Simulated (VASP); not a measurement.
All values below come from PBE GGA with D3 dispersion (Becke-Johnson damping), VASP's PBE PAW potentials (set 64) (plane waves; VASP).

The input files of a VASP run:

File KPOINTS:
```
K-points
0
Gamma
  9 9 5
0 0 0
```

**POSCAR**
```
TiSe2
1.0
  1.7430255544  -3.0190088864   0.0000000000
  1.7430255544   3.0190088864   0.0000000000
  0.0000000000   0.0000000000   5.8633976058
Ti Se
1 2
Direct
  0.0000000000   0.0000000000   0.0000000000
  0.3333330000   0.6666670000   0.2641877036
  0.6666670000   0.3333330000   0.7358122964
```

### INCAR
```
IBRION = 2   ! conjugate gradients
NELM = 100   ! most electronic steps
LWAVE = .FALSE.
GGA = PE
LCHARG = .FALSE.
PREC = Accurate
SYSTEM = TiSe2
EDIFF = 1E-6   ! SCF stop (eV)
LASPH = .TRUE.   ! aspherical one-centre terms
LREAL = .FALSE.   ! projection in real space or not
SIGMA = 0.1   ! width (eV)
EDIFFG = -0.02   ! ionic stop
ENCUT = 520   ! plane-wave cut-off (eV)
ALGO = Normal   ! blocked Davidson
ISIF = 3
ISMEAR = 1   ! Methfessel-Paxton
IVDW = 12
NSW = 60   ! most ionic steps
LMAXMIX = 4
```

POTCAR, in this order: Ti_sv Se (PBE.64 set). Program: vasp_std.

What VASP printed:

File OUTCAR:
```
 ion  position               nearest neighbor table
   1  0.000  0.000  0.000-   2 2.54   3 2.54   3 2.54   2 2.54   3 2.54   2 2.54
   2  0.333  0.667  0.264-   1 2.54   1 2.54   1 2.54
   3  0.667  0.333  0.736-   1 2.54   1 2.54   1 2.54
  LATTYP: Found a hexagonal cell.
 ALAT       =     3.4860511671
 C/A-ratio  =     1.6819597088
 Subroutine PRICEL returns:
 Original cell was already a primitive cell.
 Subroutine GETGRP returns: Found 12 space group operations
The static configuration has the point symmetry D_3d.
The dynamic configuration has the point symmetry D_3d.
 Subroutine INISYM returns: Found 12 space group operations
 Subroutine IBZKPT returns following result:
 Found     50 irreducible k-points:

 Following reciprocal coordinates:
            Coordinates               Weight
  0.000000  0.000000  0.000000      1.000000
  0.111111 -0.000000  0.000000      6.000000
  0.222222  0.000000  0.000000      6.000000
  0.333333  0.000000  0.000000      6.000000
  0.444444  0.000000  0.000000      6.000000
  0.111111  0.111111  0.000000      6.000000
  0.222222  0.111111  0.000000     12.000000
  0.333333  0.111111  0.000000     12.000000
  0.444444  0.111111  0.000000      6.000000
  0.222222  0.222222  0.000000      6.000000
  0.333333  0.222222  0.000000     12.000000
  0.333333  0.333333  0.000000      2.000000
  0.000000  0.000000  0.200000      2.000000
  0.111111 -0.000000  0.200000      6.000000
 -0.000000  0.111111  0.200000      6.000000
  0.222222  0.000000  0.200000      6.000000
  0.000000  0.222222  0.200000      6.000000
  0.333333  0.000000  0.200000      6.000000
  0.000000  0.333333  0.200000      6.000000
  0.444444  0.000000  0.200000      6.000000
  0.000000  0.444444  0.200000      6.000000
  0.111111  0.111111  0.200000     12.000000
  0.222222  0.111111  0.200000     12.000000
 -0.111111  0.333333  0.200000     12.000000
  0.333333  0.111111  0.200000     12.000000
 -0.111111  0.444444  0.200000     12.000000
  0.444444  0.111111  0.200000     12.000000
  0.222222  0.222222  0.200000     12.000000
  0.333333  0.222222  0.200000     12.000000
 -0.222222 -0.444444  0.200000     12.000000
  0.333333  0.333333  0.200000      4.000000
  0.000000  0.000000  0.400000      2.000000
  0.111111 -0.000000  0.400000      6.000000
 -0.000000  0.111111  0.400000      6.000000
  0.222222  0.000000  0.400000      6.000000
  0.000000  0.222222  0.400000      6.000000
  0.333333  0.000000  0.400000      6.000000
  0.000000  0.333333  0.400000      6.000000
  0.444444  0.000000  0.400000      6.000000
  0.000000  0.444444  0.400000      6.000000
   k-points           NKPTS =     50   k-points in BZ     NKDIM =     50   number of bands    NBANDS=     16
   number of dos      NEDOS =    301   number of ions     NIONS =      3
   total plane-waves  NPLWV =  37632
   dimension x,y,z NGX =    28 NGY =   28 NGZ =   48
   dimension x,y,z NGXF=    56 NGYF=   56 NGZF=   96
   ions per type =               1   2
   PREC   = accura    normal or accurate (medium, high low for compatibility)
   ISTART =      0    job   : 0-new  1-cont  2-samecut
   ICHARG =      2    charge: 1-file 2-atom 10-const
   ISPIN  =      1    spin polarized calculation?
   LNONCOLLINEAR =      F non collinear calculations
   LSORBIT =      F    spin-orbit coupling
   INIWAV =      1    electr: 0-lowe 1-rand  2-diag
   ENCUT  =  520.0 eV  38.22 Ry    6.18 a.u.   6.48  6.48 10.90*2*pi/ulx,y,z
   NELM   =    100;   NELMIN=  2; NELMDL= -5     # of ELM steps
   EDIFF  = 0.1E-05   stopping-criterion for ELM
   LREAL  =      F    real-space projection
...
```

### OSZICAR
```
       N       E                     dE             d eps       ncg     rms          rms(c)
DAV:   1     0.197170655747E+03    0.19717E+03   -0.11774E+04  1600   0.148E+03
DAV:   2    -0.109003268445E+00   -0.19728E+03   -0.19520E+03  1696   0.370E+02
DAV:   3    -0.204366478614E+02   -0.20328E+02   -0.19900E+02  2528   0.104E+02
DAV:   4    -0.209708380970E+02   -0.53419E+00   -0.53397E+00  1840   0.174E+01
DAV:   5    -0.209966114199E+02   -0.25773E-01   -0.25771E-01  2656   0.324E+00    0.127E+01
DAV:   6    -0.197665732005E+02    0.12300E+01   -0.45712E+01  2160   0.486E+01    0.111E+01
DAV:   7    -0.183961064104E+02    0.13705E+01   -0.28537E+01  2256   0.350E+01    0.491E+00
DAV:   8    -0.181782749625E+02    0.21783E+00   -0.37658E+00  2008   0.146E+01    0.204E+00
DAV:   9    -0.181297276936E+02    0.48547E-01   -0.44983E-01  2000   0.502E+00    0.404E-01
DAV:  10    -0.181312273817E+02   -0.14997E-02   -0.19863E-02  1856   0.119E+00    0.228E-01
DAV:  11    -0.181313255684E+02   -0.98187E-04   -0.16408E-02  2312   0.844E-01    0.167E-01
DAV:  12    -0.181308483821E+02    0.47719E-03   -0.27226E-03  2168   0.353E-01    0.433E-02
DAV:  13    -0.181308500649E+02   -0.16828E-05   -0.61375E-05  1816   0.625E-02    0.222E-02
DAV:  14    -0.181308420286E+02    0.80363E-05   -0.50482E-05  2368   0.463E-02    0.438E-03
DAV:  15    -0.181308421311E+02   -0.10257E-06   -0.20810E-06  1408   0.103E-02
   1 F= -.19479132E+02 E0= -.19479035E+02  d E =-.194791E+02
       N       E                     dE             d eps       ncg     rms          rms(c)
DAV:   1    -0.181336857514E+02   -0.28437E-02   -0.17980E-02  1688   0.157E+00    0.222E-01
DAV:   2    -0.181335420908E+02    0.14366E-03   -0.10553E-02  2184   0.882E-01    0.125E-01
DAV:   3    -0.181331344956E+02    0.40760E-03   -0.44167E-03  2168   0.433E-01    0.544E-02
DAV:   4    -0.181330944568E+02    0.40039E-04   -0.32122E-04  1728   0.164E-01    0.111E-02
DAV:   5    -0.181330996938E+02   -0.52370E-05   -0.27394E-05  2136   0.347E-02    0.987E-03
DAV:   6    -0.181331023920E+02   -0.26982E-05   -0.63552E-06  2000   0.128E-02    0.677E-03
DAV:   7    -0.181331029800E+02   -0.58801E-06   -0.47363E-06  1936   0.137E-02
   2 F= -.19479144E+02 E0= -.19479048E+02  d E =-.116679E-04
       N       E                     dE             d eps       ncg     rms          rms(c)
DAV:   1    -0.181321980520E+02    0.90434E-03   -0.40727E-03  1680   0.745E-01    0.106E-01
DAV:   2    -0.181321632865E+02    0.34766E-04   -0.23496E-03  2168   0.418E-01    0.591E-02
DAV:   3    -0.181320722853E+02    0.91001E-04   -0.10048E-03  2144   0.207E-01    0.268E-02
DAV:   4    -0.181320631089E+02    0.91764E-05   -0.76287E-05  1752   0.798E-02    0.518E-03
DAV:   5    -0.181320649854E+02   -0.18765E-05   -0.61511E-06  2080   0.168E-02    0.449E-03
DAV:   6    -0.181320661668E+02   -0.11813E-05   -0.12027E-06  1216   0.586E-03    0.286E-03
DAV:   7    -0.181320669065E+02   -0.73972E-06   -0.11666E-06   968   0.632E-03
   3 F= -.19479171E+02 E0= -.19479075E+02  d E =-.386591E-04
```

OUTCAR:
```
------------------------ aborting loop because EDIFF is reached ----------------------------------------
 Edisp (eV)   -1.34710
  FORCE on cell =-STRESS in cart. coord.  units (eV):
  Direction    XX          YY          ZZ          XY          YZ          ZX
  --------------------------------------------------------------------------------------
  Total      -0.01477    -0.01477    -0.02146     0.00000    -0.00000     0.00000
  in kB      -0.38318    -0.38318    -0.55676     0.00000    -0.00000     0.00000
  external pressure =       -0.44 kB  Pullay stress =        0.00 kB
  volume of cell :       61.76
      direct lattice vectors                 reciprocal lattice vectors
     1.743473560 -3.019784855 -0.000000000     0.286783816 -0.165574709  0.000000000
     1.743473560  3.019784855  0.000000000     0.286783816  0.165574709 -0.000000000
     0.000000000  0.000000000  5.865548919    -0.000000000 -0.000000000  0.170487028
  FREE ENERGIE OF THE ION-ELECTRON SYSTEM (eV)
  ---------------------------------------------------
  free  energy   TOTEN  =       -19.4791707719 eV

  energy  without entropy=      -19.4788826379  energy(sigma->0) =      -19.47907473

 reached required accuracy - stopping structural energy minimisation
```
(Selected blocks of OUTCAR.)

**CONTCAR**
```
TiSe2
   1.00000000000000
     1.7434735601631322   -3.0197848551957134   -0.0000000000000000
     1.7434735601631322    3.0197848551957134    0.0000000000000000
     0.0000000000000000    0.0000000000000000    5.8655489194126025
  Ti              Se
     1     2
Direct
     0.0000000000000000    0.0000000000000000    0.0000000000000000
     0.3333330000000032    0.6666669999999968    0.2643232487832821
     0.6666669999999968    0.3333330000000032    0.7356767512167179
```

File OUTCAR:
```
 val. band max:        5.2774946628   @ k =   0.4444   0.0000   0.4000

 cond. band min:       5.3271175896   @ k =   0.0000   0.4444   0.2000


 Fermi energy:         5.3233124885

 k-point     1 :       0.0000    0.0000    0.0000
  band No.  band energies     occupation
      1     -52.1796      2.00000
      2     -28.4141      2.00000
      3     -28.3975      2.00000
      4     -28.3975      2.00000
      5      -8.8446      2.00000
      6      -7.2399      2.00000
      7      -0.3070      2.00000
      8       3.0919      2.00000
      9       3.0919      2.00000
     10       5.7108     -0.00000
     11       5.8573     -0.00000
     12       5.8573     -0.00000
     13       5.9359     -0.00000
     14       5.9459     -0.00000
     15       5.9459     -0.00000
     16       8.6491      0.00000

 k-point     2 :       0.1111   -0.0000    0.0000
  band No.  band energies     occupation
      1     -52.1785      2.00000
      2     -28.4115      2.00000
      3     -28.4095      2.00000
      4     -28.4002      2.00000
      5      -8.7036      2.00000
      6      -7.1918      2.00000
      7      -0.1207      2.00000
      8       2.7763      2.00000
      9       3.1264      2.00000
     10       4.5995      2.00000
     11       5.1618      2.04473
     12       5.5561     -0.00483
     13       5.8512     -0.00000
     14       6.4004     -0.00000
     15       6.5023     -0.00000
     16       8.4235      0.00000

 k-point     3 :       0.2222    0.0000    0.0000
  band No.  band energies     occupation
      1     -52.1758      2.00000
      2     -28.4401      2.00000
      3     -28.4071      2.00000
      4     -28.4047      2.00000
      5      -8.3100      2.00000
      6      -7.0705      2.00000
      7       0.4083      2.00000
      8       2.0956      2.00000
      9       2.8902      2.00000
     10       3.1864      2.00000
     11       4.5153      2.00000
     12       4.7895      2.00000
     13       5.6891     -0.00000
...
```

The compound is TiSe2 in the 1T layered structure. This run relaxes it. Symmetry was kept, so distortions that lower it aren't found. The start is the result of an earlier pass.
